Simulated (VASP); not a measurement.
# The (1 1 1) face of CdF2 in VASP

How does the (1 1 1) face of CdF2 behave as a surface? The start is a cell from a database of measured crystal structures.

Main program and level: VASP 6.6.1; r2SCAN; plane waves and PAW (Cd, F), in the first sound run; inputs show where later runs differ.

## (1) Starting point

The structure is cubic, space group Fm-3m (No. 225). The conventional cell has a = 5.388 Å, b = 5.388 Å, c = 5.388 Å, α = 90.00°, β = 90.00°, γ = 90.00°. Nearest to Cd lie 8 F at 2.33 Å. Nearest to F lie 4 Cd at 2.33 Å. Farther neighbours and most contacts between anions are not listed.

## (2) The bulk reference

The surface energy counts from the bulk crystal, run with the slab's cutoff and functional on a dense mesh.

File INCAR:

```
SYSTEM = CdF2
PREC = Normal
ENCUT = 400
EDIFF = 1E-05
NELM = 120
ISMEAR = 0
SIGMA = 0.05
LREAL = .FALSE.
ALGO = Normal
METAGGA = R2SCAN
LASPH = .TRUE.
NBANDS = 19
LORBIT = 11
LWAVE = .FALSE.
LCHARG = .FALSE.
KPAR = 2
```

File POSCAR:

```
CdF2
1.0
    0.0000000000      2.6940000000      2.6940000000
    2.6940000000      0.0000000000      2.6940000000
    2.6940000000      2.6940000000      0.0000000000
Cd F
1 2
Direct
    0.0000000000      0.0000000000      0.0000000000
    0.7500000000      0.7500000000      0.7500000000
    0.2500000000      0.2500000000      0.2500000000
```

File KPOINTS:

```
Automatic mesh
0
Gamma
11 11 11
0 0 0
```

Potentials, in the order of the species: Cd and F (PBE family, release 64).

Run with:

```bash
$ mpirun -np 2 vasp_std
```

What it wrote:

```text
[banner, memory and clock lines left out]
running    2 mpi-ranks, on    1 nodes
 distrk:  each k-point on    1 cores,    2 groups
 distr:  one band on    1 cores,    1 groups

 POSCAR found type information on POSCAR CdF
 POSCAR found :  2 types and       3 ions
|                                                                             |
|               ----> ADVICE to this user running VASP <----                  |
|                                                                             |
|     You enforced a specific xc type in the INCAR file but a different       |
|     [... a line on the potential file left out ...]
|     I HOPE YOU KNOW WHAT YOU ARE DOING!                                     |
|                                                                             |

 LDA part: xc-table for (None), standard interpolation
 POSCAR, INCAR and KPOINTS ok, starting setup
 FFT: planning ... GRIDC
 FFT: planning ... GRID_SOFT
 FFT: planning ... GRID
 WAVECAR not read
 entering main loop
       N       E                     dE             d eps       ncg     rms          rms(c)
DAV:   1     0.135790458139E+03    0.13579E+03   -0.13833E+04  2240   0.115E+03
DAV:   2    -0.365838682869E+02   -0.17237E+03   -0.16637E+03  2303   0.325E+02
DAV:   3    -0.431271955943E+02   -0.65433E+01   -0.65271E+01  2387   0.699E+01
DAV:   4    -0.431504234610E+02   -0.23228E-01   -0.23227E-01  2284   0.424E+00
DAV:   5    -0.431504928374E+02   -0.69376E-04   -0.69376E-04  2361   0.220E-01    0.856E+00
DAV:   6    -0.337652157044E+02    0.93853E+01   -0.40683E+00  2188   0.434E+01    0.950E+00
DAV:   7    -0.337508876371E+02    0.14328E-01   -0.13597E+00  2209   0.104E+01    0.507E+00
DAV:   8    -0.337740790017E+02   -0.23191E-01   -0.15835E-01  2256   0.574E+00    0.169E+00
DAV:   9    -0.337657786381E+02    0.83004E-02   -0.61155E-02  2146   0.257E+00    0.252E-01
DAV:  10    -0.337668420896E+02   -0.10635E-02   -0.69859E-03  2227   0.801E-01    0.291E-01
DAV:  11    -0.337668321787E+02    0.99109E-05   -0.24804E-03  2149   0.469E-01    0.132E-01
DAV:  12    -0.337667584039E+02    0.73775E-04   -0.12938E-04  2221   0.201E-01    0.373E-02
DAV:  13    -0.337667482468E+02    0.10157E-04   -0.23790E-05  1734   0.554E-02    0.195E-02
DAV:  14    -0.337667465905E+02    0.16563E-05   -0.50235E-05  2119   0.648E-02
   1 F= -.33766747E+02 E0= -.33766747E+02  d E =-.226800E-13
```

Wall time 16 s (2 MPI ranks of Intel Xeon 6975P-C (Granite Rapids), shared host); peak memory 0.26 GiB.

The logs omit lines about the potential files and the build; timing stands in the text.

Parts of OUTCAR (step 2):

```text
ion  position               nearest neighbor table
   1  0.000  0.000  0.000-   2 2.33   2 2.33   2 2.33   2 2.33   3 2.33   3 2.33   3 2.33   3 2.33

  LATTYP: Found a face centered cubic cell.
 ALAT       =     5.3880000000

 Subroutine GETGRP returns: Found 48 space group operations
 (whereof 48 operations were pure point group operations)

The static configuration has the point symmetry O_h .

 Found     56 irreducible k-points:

   k-points           NKPTS =     56   k-points in BZ     NKDIM =     56   number of bands    NBANDS=     19

   dimension x,y,z NGX =    20 NGY =   20 NGZ =   20
   dimension x,y,z NGXF=    40 NGYF=   40 NGZF=   40

   ENCUT  =  400.0 eV  29.40 Ry    5.42 a.u.   6.21  6.21  6.21*2*pi/ulx,y,z

   NELECT =      26.0000    total number of electrons

 k-points in reciprocal lattice and weights: Automatic mesh
   0.00000000  0.00000000  0.00000000       0.001
   0.09090909  0.00000000  0.00000000       0.006
   0.18181818  0.00000000  0.00000000       0.006
   0.27272727  0.00000000  0.00000000       0.006
   0.36363636  0.00000000  0.00000000       0.006
   0.45454545  0.00000000  0.00000000       0.006
   0.09090909  0.09090909  0.00000000       0.005
   0.18181818  0.09090909  0.00000000       0.018
   0.27272727  0.09090909  0.00000000       0.018
[...]
-0.36363636  0.45454545  0.18181818       0.018
  -0.27272727  0.45454545  0.18181818       0.018

 average (electrostatic) potential at core
       1 -44.6131       2 -82.4250       3 -82.4250

 E-fermi :  -1.6723

 k-point     1 :       0.0000    0.0000    0.0000
  band No.  band energies     occupation
    ...
      9      -2.8868      2.00000
     10      -2.8868      2.00000
     11      -2.3904      2.00000
     12      -2.3902      2.00000
     13      -2.3902      2.00000
     14       1.8715      0.00000
     15      11.7398      0.00000
     16      11.7399      0.00000
     17      11.7399      0.00000
     18      16.0497      0.00000
    ...

 k-point     2 :       0.0909    0.0000    0.0000
  band No.  band energies     occupation
    ...
      9      -2.9399      2.00000
     10      -2.9398      2.00000
     11      -2.4212      2.00000
     12      -2.3841      2.00000
     13      -2.3839      2.00000
     14       2.1795      0.00000
     15      11.2496      0.00000
     16      11.8711      0.00000
     17      11.8712      0.00000
     18      16.7345      0.00000
    ...

 k-point     3 :       0.1818    0.0000    0.0000
  band No.  band energies     occupation
    ...
      9      -3.0986      2.00000
     10      -3.0984      2.00000
     11      -2.6694      2.00000
     12      -2.3652      2.00000
     13      -2.3651      2.00000
     14       2.9703      0.00000
     15      10.3269      0.00000
     16      12.2395      0.00000
     17      12.2396      0.00000
     18      17.9386      0.00000
    ...

  Total       -2.1035074     -2.1035074     -2.1035074      0.0000000     -0.0000000      0.0000000
  in kB      -86.1850323    -86.1850323    -86.1850323      0.0000000     -0.0000000      0.0000000
  external PRESSURE =     -86.1850323 kB  Pullay stress =       0.0000000 kB

  energy-cutoff  :      400.00
  volume of cell :       39.10
      direct lattice vectors                 reciprocal lattice vectors
     0.000000000  2.694000000  2.694000000    -0.185597624  0.185597624  0.185597624
     2.694000000  0.000000000  2.694000000     0.185597624 -0.185597624  0.185597624
     2.694000000  2.694000000  0.000000000     0.185597624  0.185597624 -0.185597624

 POSITION                                       TOTAL-FORCE (eV/Angst)
 -----------------------------------------------------------------------------------
      0.00000      0.00000      0.00000         0.000000      0.000000     -0.000000
      4.04100      4.04100      4.04100        -0.000000     -0.000000     -0.000000
      1.34700      1.34700      1.34700         0.000000      0.000000      0.000000
 -----------------------------------------------------------------------------------
    total drift:                                0.000000     -0.000000      0.000000

  FREE ENERGIE OF THE ION-ELECTRON SYSTEM (eV)
  ---------------------------------------------------
  free  energy   TOTEN  =       -33.7667465905 eV

  energy  without entropy=      -33.7667465905  energy(sigma->0) =      -33.76674659

 total charge
# of ion       s       p       d       tot
------------------------------------------
    1        0.207   0.182   9.703  10.092
    2        1.776   4.391   0.000   6.168
    3        1.776   4.391   0.000   6.168
--------------------------------------------------
tot          3.760   8.964   9.703  22.427

[... 3 further parts left out ...]
```

The gap is read on the k-mesh alone, so it is an upper bound where the band edges lie off the mesh. The PAW data sets were made with PBE, which is usual practice but a small mismatch for other functionals.

Numbers from this step:

| Item | Value |
| --- | --- |
| electronic cycles | 14 |
| electrons | 26 |
| free energy (TOTEN) | -33.77 eV |
| Fermi energy | -1.672 eV |
| labelled metallic, from the levels on this mesh | no |
| gap on the k-mesh | 3.790 eV |
| least direct gap on the k-mesh | 4.262 eV |

Energy at zero smearing: -33.76675 eV.

[end of part 1 of 6]

[Lines on the potential files, build, host, timing and source positions are cut from VASP's logs without a mark.]

[Logs are printed without paths, hosts, clocks, repeated set-up lines and the standing remarks that a program may print on its own settings, such as how far it seeks lower states.]

[Hosts, paths, dates, database ids (printed as entryN), source tags and the programs' standing remarks are cut or masked in the printed files.]

[In band tables of VASP the shares of atoms and orbitals are scaled to a sum of 1 inside the atoms' spheres.]

[Runs that stopped without an error message from VASP are left out.]
